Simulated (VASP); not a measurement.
These are PBE GGA, VASP's PBE PAW potentials (set 64) (plane waves; VASP 6.6.1) values and carry that method's errors.

VASP ran on this input.

### KPOINTS
```
Automatic mesh
0
Monkhorst-Pack
8 8 4
0 0 0
```

**INCAR**
```
! general
SYSTEM  = MnAs
PREC    = Accurate
ENCUT   = 400
LREAL   = F
LASPH   = T

! electronic loop
EDIFF   = 1E-6
NELM    = 100
ALGO    = Normal
LMAXMIX = 4

! smearing
ISMEAR  = 1
SIGMA   = 0.1

! functional
GGA     = PE

! spin
ISPIN   = 2
MAGMOM  = 3.6 3.6 0.0 0.0

! ions
ISIF    = 2

! output
LWAVE   = F
LCHARG  = F
LORBIT  = 10
```

POSCAR:
```
MnAs
1
    1.9072440000    -3.1406900000     0.0000000000
    1.9072440000     3.1406900000     0.0000000000
    0.0000000000     0.0000000000     5.7573900000
Mn As
2 2
Direct
  0.0000000000   0.0000000000   0.5000000000
  0.0000000000   0.0000000000   0.0000000000
  0.3333330000   0.6666670000   0.2500000000
  0.6932610000   0.3599270000   0.7500000000
```

POTCAR, in this order: Mn_pv As (PBE.64 set). Program: vasp_std.

The run wrote:

OSZICAR:
```
       N       E                     dE             d eps       ncg     rms          rms(c)
DAV:   1     0.290188314572E+03    0.29019E+03   -0.17474E+04  7512   0.122E+03
DAV:   2    -0.130798290000E+02   -0.30327E+03   -0.29097E+03  6792   0.364E+02
DAV:   3    -0.304825666322E+02   -0.17403E+02   -0.16924E+02  7784   0.933E+01
DAV:   4    -0.308628715942E+02   -0.38030E+00   -0.37887E+00  7348   0.131E+01
DAV:   5    -0.308675183854E+02   -0.46468E-02   -0.46456E-02  7512   0.174E+00    0.169E+01
DAV:   6    -0.317048787566E+02   -0.83736E+00   -0.36690E+01  6978   0.614E+01    0.220E+01
DAV:   7    -0.280157668023E+02    0.36891E+01   -0.15545E+01  6930   0.435E+01    0.577E+00
DAV:   8    -0.281465816255E+02   -0.13081E+00   -0.10365E+00  7032   0.583E+00    0.310E+00
DAV:   9    -0.281357167928E+02    0.10865E-01   -0.21257E-01  7170   0.396E+00    0.141E+00
DAV:  10    -0.281409173491E+02   -0.52006E-02   -0.29261E-02  6938   0.121E+00    0.805E-01
DAV:  11    -0.281432531574E+02   -0.23358E-02   -0.88532E-03  7256   0.835E-01    0.251E-01
DAV:  12    -0.281435618443E+02   -0.30869E-03   -0.12093E-03  7852   0.264E-01    0.705E-02
DAV:  13    -0.281435751062E+02   -0.13262E-04   -0.11467E-04  7382   0.755E-02    0.252E-02
DAV:  14    -0.281435837281E+02   -0.86219E-05   -0.26168E-05  7212   0.391E-02    0.929E-03
DAV:  15    -0.281435833220E+02    0.40606E-06   -0.15095E-06  4980   0.991E-03
   1 F= -.28143583E+02 E0= -.28143456E+02  d E =-.380518E-03  mag=     6.4758
```

**OUTCAR**
```
------------------------ aborting loop because EDIFF is reached ----------------------------------------
  FORCE on cell =-STRESS in cart. coord.  units (eV):
  Direction    XX          YY          ZZ          XY          YZ          ZX
  --------------------------------------------------------------------------------------
  Total       -2.2706302     -0.3672280     -2.5453543      0.3338956      0.0000000      0.0000000
  in kB      -52.7436310     -8.5302039    -59.1250956      7.7559366      0.0000000      0.0000000
  external PRESSURE =     -40.1329768 kB  Pullay stress =       0.0000000 kB
  volume of cell :       68.97
      direct lattice vectors                 reciprocal lattice vectors
     1.907244000 -3.140690000  0.000000000     0.262158381 -0.159200685  0.000000000
     1.907244000  3.140690000  0.000000000     0.262158381  0.159200685  0.000000000
     0.000000000  0.000000000  5.757390000     0.000000000  0.000000000  0.173689814
 POSITION                                       TOTAL-FORCE (eV/Angst)
 -----------------------------------------------------------------------------------
      0.00000      0.00000      2.87870         0.254249      0.029029     -0.036549
      0.00000      0.00000      0.00000         0.254249      0.029029      0.036549
      1.90724      1.04690      1.43935         0.060578     -0.233613      0.000000
      2.00869     -1.04690      4.31804        -0.569075      0.175554      0.000000
 -----------------------------------------------------------------------------------
    total drift:                               -0.000055     -0.000002     -0.000000
  FREE ENERGIE OF THE ION-ELECTRON SYSTEM (eV)
  ---------------------------------------------------
  free  energy   TOTEN  =       -28.1435833220 eV

  energy  without entropy=      -28.1432028036  energy(sigma->0) =      -28.14345648

 total charge

# of ion       s       p       d       tot
------------------------------------------
    1        0.278   6.234   5.042  11.553
    2        0.278   6.234   5.042  11.553
    3        1.231   1.503   0.047   2.781
    4        1.231   1.505   0.047   2.784
--------------------------------------------------
tot          3.017  15.476  10.178  28.671

 magnetization (x)

# of ion       s       p       d       tot
------------------------------------------
    1        0.038   0.025   3.226   3.289
    2        0.038   0.025   3.226   3.289
    3        0.014  -0.145   0.008  -0.124
    4        0.013  -0.146   0.008  -0.124
--------------------------------------------------
tot          0.104  -0.242   6.468   6.330
```
(Selected blocks of OUTCAR.)

File OUTCAR:
```
 val. band max:        6.6299307691   @ k =   0.1875  -0.3125  -0.3750

 cond. band min:       6.6435436023   @ k =  -0.3125   0.1875   0.3750


 Fermi energy:         6.6345315353

 spin component 1

 k-point     1 :       0.0625    0.0625    0.1250
  band No.  band energies     occupation
      1     -43.3719      1.00000
      2     -43.3642      1.00000
      3     -43.3513      1.00000
      4     -43.3434      1.00000
      5     -43.1773      1.00000
      6     -43.0993      1.00000
      7      -6.2240      1.00000
      8      -4.1063      1.00000
      9       0.6209      1.00000
     10       2.4946      1.00000
     11       2.6391      1.00000
     12       3.1873      1.00000
     13       3.5648      1.00000
     14       3.5914      1.00000
     15       3.7715      1.00000
     16       3.9577      1.00000
     17       4.5555      1.00000
     18       4.6394      1.00000
     19       5.9145      1.00000
     20       6.4273      1.00629
     21       7.2084     -0.00000
     22       7.8564     -0.00000
     23       8.5777     -0.00000
     24       9.3209      0.00000
     25      11.7045      0.00000
     26      12.5810      0.00000

 k-point     2 :       0.1875    0.0625    0.1250
  band No.  band energies     occupation
      1     -43.3734      1.00000
      2     -43.3657      1.00000
      3     -43.3521      1.00000
      4     -43.3441      1.00000
      5     -43.1770      1.00000
      6     -43.0992      1.00000
      7      -5.8058      1.00000
      8      -3.9972      1.00000
      9       1.0174      1.00000
     10       2.3947      1.00000
     11       2.5926      1.00000
     12       2.8679      1.00000
     13       3.2402      1.00000
     14       3.4718      1.00000
     15       3.6974      1.00000
     16       4.0993      1.00000
     17       4.4569      1.00000
     18       4.5951      1.00000
     19       5.3475      1.00000
     20       5.8449      1.00000
...
```

The moments were started parallel, and other spin orders were not tried in this run.

The compound is MnAs in the NiAs type structure. The cell was not relaxed at this level, atoms are displaced from their ideal sites. The run is one of a series of settings (KPOINTS 8×8×4 Monkhorst-Pack mesh against the base run), some of them coarse on purpose.
